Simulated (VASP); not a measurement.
All values below come from PBE GGA, VASP's PBE PAW potentials (set 64) (plane waves; VASP).

A VASP calculation is set up with these files.

### POSCAR
```
PbI2
1
    2.3392206348    -4.0516491602     0.0000000000
    2.3392206348     4.0516491602     0.0000000000
    0.0000000000     0.0000000000     7.6708364372
Pb I
1 2
Direct
  0.0000000000   0.0000000000   0.0000000000
  0.3333330000   0.6666670000   0.2424428364
  0.6666670000   0.3333330000   0.7575571636
```

### INCAR
```
SYSTEM  =  PbI2
PREC  =  Accurate; ENCUT  =  400; LREAL  =  F
LASPH  =  T
EDIFF  =  1E-8; NELM  =  100; ALGO  =  Normal
LMAXMIX  =  4
ISMEAR  =  0; SIGMA  =  0.01
GGA  =  PE
IBRION  =  8; NSW  =  1
LWAVE  =  F; LCHARG  =  F
LEPSILON  =  T
```

**KPOINTS**
```
Automatic
0
Gamma
6 6 3
```

POTCAR, in this order: Pb_d I (PBE.64 set). Program: vasp_std.

The run wrote:

File OUTCAR:
```


 HEAD OF MICROSCOPIC STATIC DIELECTRIC TENSOR (INDEPENDENT PARTICLE, excluding Hartree and local field effects)
 ------------------------------------------------------
           6.379160    -0.000000    -0.000000
           0.000000     6.379161     0.000000
           0.000000     0.000000     5.711018
 ------------------------------------------------------

 MACROSCOPIC STATIC DIELECTRIC TENSOR (including local field effects in DFT)
 ------------------------------------------------------
           5.881101     0.000000     0.000000
          -0.000000     5.881102    -0.000000
           0.000000     0.000000     3.660918
 ------------------------------------------------------

 PIEZOELECTRIC TENSOR (including local field effects)  for field in x, y, z        (e  Angst)
          XX          YY          ZZ          XY          YZ          ZX
  --------------------------------------------------------------------------------
  x     0.00000     0.00000     0.00000     0.00000     0.00000     0.00000
  y     0.00000     0.00000     0.00000     0.00000     0.00000     0.00000
  z     0.00000     0.00000     0.00000     0.00000     0.00000     0.00000

 PIEZOELECTRIC TENSOR (including local field effects)  for field in x, y, z        (C/m^2)
          XX          YY          ZZ          XY          YZ          ZX
  --------------------------------------------------------------------------------
  x     0.00000     0.00000     0.00000     0.00000     0.00000     0.00000
  y     0.00000     0.00000     0.00000     0.00000     0.00000     0.00000
  z     0.00000     0.00000     0.00000     0.00000     0.00000     0.00000

 BORN EFFECTIVE CHARGES (including local field effects) (in |e|, cummulative output)
 ---------------------------------------------------------------------------------
 ion    1
    1     4.05735     0.00000     0.00000
    2     0.00000     4.05735    -0.00000
    3    -0.00000     0.00000     1.41038
 ion    2
    1    -2.02867     0.00000     0.00000
    2     0.00000    -2.02868     0.00000
    3     0.00000     0.00000    -0.70519
 ion    3
    1    -2.02867     0.00000     0.00000
    2     0.00000    -2.02868     0.00000
    3     0.00000    -0.00000    -0.70519

   1 f  =    3.206802 THz    20.148930 2PiTHz  106.967397 cm-1    13.262261 meV

   2 f  =    2.506227 THz    15.747087 2PiTHz   83.598726 cm-1    10.364916 meV

   3 f  =    2.087174 THz    13.114104 2PiTHz   69.620644 cm-1     8.631856 meV

   4 f  =    2.087174 THz    13.114103 2PiTHz   69.620641 cm-1     8.631855 meV

   5 f  =    1.573568 THz     9.887021 2PiTHz   52.488589 cm-1     6.507753 meV

   6 f  =    1.573568 THz     9.887021 2PiTHz   52.488587 cm-1     6.507752 meV

   7 f/i=    0.000427 THz     0.002686 2PiTHz    0.014259 cm-1     0.001768 meV

   8 f/i=    0.003254 THz     0.020446 2PiTHz    0.108543 cm-1     0.013458 meV

   9 f/i=    0.003254 THz     0.020446 2PiTHz    0.108543 cm-1     0.013458 meV

 MACROSCOPIC STATIC DIELECTRIC TENSOR IONIC CONTRIBUTION
 ------------------------------------------------------
          17.709171    -0.000000    -0.000000
          -0.000000    17.709173     0.000000
          -0.000000     0.000000     0.515710
 ------------------------------------------------------

 ELASTIC MODULI CONTR FROM IONIC RELAXATION (kBar)
 Direction    XX          YY          ZZ          XY          YZ          ZX
 --------------------------------------------------------------------------------
 XX        -165.9802    -65.8372   -158.9141      0.0000    -95.5130      0.0000
 YY         -65.8372   -165.9802   -158.9141     -0.0000     95.5130     -0.0000
 ZZ        -158.9141   -158.9141   -217.8757      0.0000     -0.0000      0.0000
 XY           0.0000     -0.0000      0.0000    -50.0715      0.0000    -86.6450
 YZ         -95.5130     95.5130     -0.0000      0.0000   -182.1940      0.0000
 ZX           0.0000     -0.0000      0.0000    -86.6450      0.0000   -149.9329
 --------------------------------------------------------------------------------

 PIEZOELECTRIC TENSOR IONIC CONTR  for field in x, y, z        (C/m^2)
          XX          YY          ZZ          XY          YZ          ZX
  --------------------------------------------------------------------------------
  x     0.00000    -0.00000    -0.00000    -0.00000     0.00000    -0.00000
  y    -0.00000    -0.00000    -0.00000     0.00000    -0.00000     0.00000
  z    -0.00000    -0.00000    -0.00000     0.00000     0.00000     0.00000
```
(Selected blocks of OUTCAR.)

**OUTCAR**
```
 val. band max:        1.1664118064   @ k =   0.1667   0.0000   0.3333

 cond. band min:       3.6166820342   @ k =   0.0000   0.0000   0.3333


 Fermi energy:         1.2822036289

 k-point     1 :       0.0000    0.0000    0.0000
  band No.  band energies     occupation
      1     -14.7595      2.00000
      2     -14.7595      2.00000
      3     -14.7545      2.00000
      4     -14.7461      2.00000
      5     -14.7461      2.00000
      6     -10.4666      2.00000
      7      -9.9351      2.00000
      8      -5.3957      2.00000
      9       0.4209      2.00000
     10       0.4209      2.00000
     11       0.4610      2.00000
     12       0.5980      2.00000
     13       0.5985      2.00000
     14       0.5985      2.00000
     15       3.7268      0.00000
     16       4.6125      0.00000
     17       4.6125      0.00000
     18       7.2834      0.00000

 k-point     2 :       0.1667    0.0000    0.0000
  band No.  band energies     occupation
      1     -14.7667      2.00000
      2     -14.7577      2.00000
      3     -14.7525      2.00000
      4     -14.7468      2.00000
      5     -14.7444      2.00000
      6     -10.3643      2.00000
      7      -9.8880      2.00000
      8      -5.4978      2.00000
      9      -0.4738      2.00000
     10       0.0523      2.00000
     11       0.0961      2.00000
     12       0.6392      2.00000
     13       0.6860      2.00000
     14       1.0843      2.00000
     15       4.1257      0.00000
     16       4.5977      0.00000
     17       4.8131      0.00000
     18       7.8933      0.00000

 k-point     3 :       0.3333   -0.0000    0.0000
  band No.  band energies     occupation
      1     -14.7817      2.00000
      2     -14.7565      2.00000
      3     -14.7517      2.00000
      4     -14.7444      2.00000
      5     -14.7388      2.00000
      6     -10.1199      2.00000
      7      -9.8100      2.00000
      8      -5.7565      2.00000
      9      -1.1202      2.00000
...
```

The dielectric response may not be converged in the k-mesh; for small gaps it tends to come out too large. Tensors are in the Cartesian frame of the cell as typed. Without a dispersion term in the relaxation, distances and binding between the weakly bound layers, chains or molecules are unreliable, and so is what depends on them. Unless said otherwise, spin-orbit coupling is left out, though it shifts the bands of the heavy elements here.

The compound is PbI2 in the 1T layered structure. It was relaxed first, which changed the volume by +16 %.
